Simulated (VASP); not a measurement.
Method: r2SCAN meta-GGA, VASP's PBE PAW potentials (set 64) (plane waves; VASP).

VASP input:

POSCAR:
```
NaYS2
1
    1.9857827922     1.1464924578     6.6047863022
   -1.9857827922     1.1464924578     6.6047863022
    0.0000000000    -2.2929849155     6.6047863022
Na Y S
1 1 2
Direct
  0.0000000000   0.0000000000   0.0000000000
  0.5000000000   0.5000000000   0.5000000000
  0.2429918504   0.2429918504   0.2429918504
  0.7570081496   0.7570081496   0.7570081496
```

INCAR:
```
LCHARG = .FALSE.
EDIFFG = -0.02
SIGMA = 0.05   ! width (eV)
ALGO = Normal   ! blocked Davidson
ISMEAR = 0   ! Gaussian
LMIXTAU = .TRUE.
LWAVE = .FALSE.
LASPH = .TRUE.   ! aspherical one-centre terms
IBRION = 2   ! conjugate gradients
LMAXMIX = 4
NELM = 100
ENCUT = 400
ISIF = 3   ! ions, shape and volume
EDIFF = 1E-6
LREAL = .FALSE.
SYSTEM = NaYS2
NSW = 60
PREC = Accurate
METAGGA = R2SCAN
```

**KPOINTS**
```
Regular mesh
0
G
 6 6 6
```

POTCAR, in this order: Na_pv Y_sv S (PBE.64 set). Program: vasp_std.

Problem. Predict the energy per atom (σ→0), band gap (on the k-mesh).

Solution. 
```yaml
energy per atom (σ→0): -12.121 eV/atom
band gap (on the k-mesh): 2.71 eV
```

### OSZICAR
```
...
DAV:  15    -0.484815163661E+02   -0.42035E-02   -0.19018E-03  1361   0.428E-01    0.448E-01
DAV:  16    -0.484824375591E+02   -0.92119E-03   -0.10538E-03  1488   0.283E-01    0.215E-01
DAV:  17    -0.484824089247E+02    0.28634E-04   -0.34108E-04  1499   0.154E-01    0.266E-01
DAV:  18    -0.484824239163E+02   -0.14992E-04   -0.12229E-04  1446   0.778E-02    0.154E-01
DAV:  19    -0.484824587232E+02   -0.34807E-04   -0.36020E-05  1732   0.447E-02    0.913E-02
DAV:  20    -0.484825013055E+02   -0.42582E-04   -0.41166E-05  1276   0.656E-02    0.404E-02
DAV:  21    -0.484825014807E+02   -0.17512E-06   -0.15992E-06  1004   0.121E-02
   1 F= -.48482501E+02 E0= -.48482501E+02  d E =-.484825E+02
```

The structure comes from a computed database's NaYS2 entry (R-3m); how it stands against other phases isn't given here. It was relaxed first. The start is the result of an earlier pass.
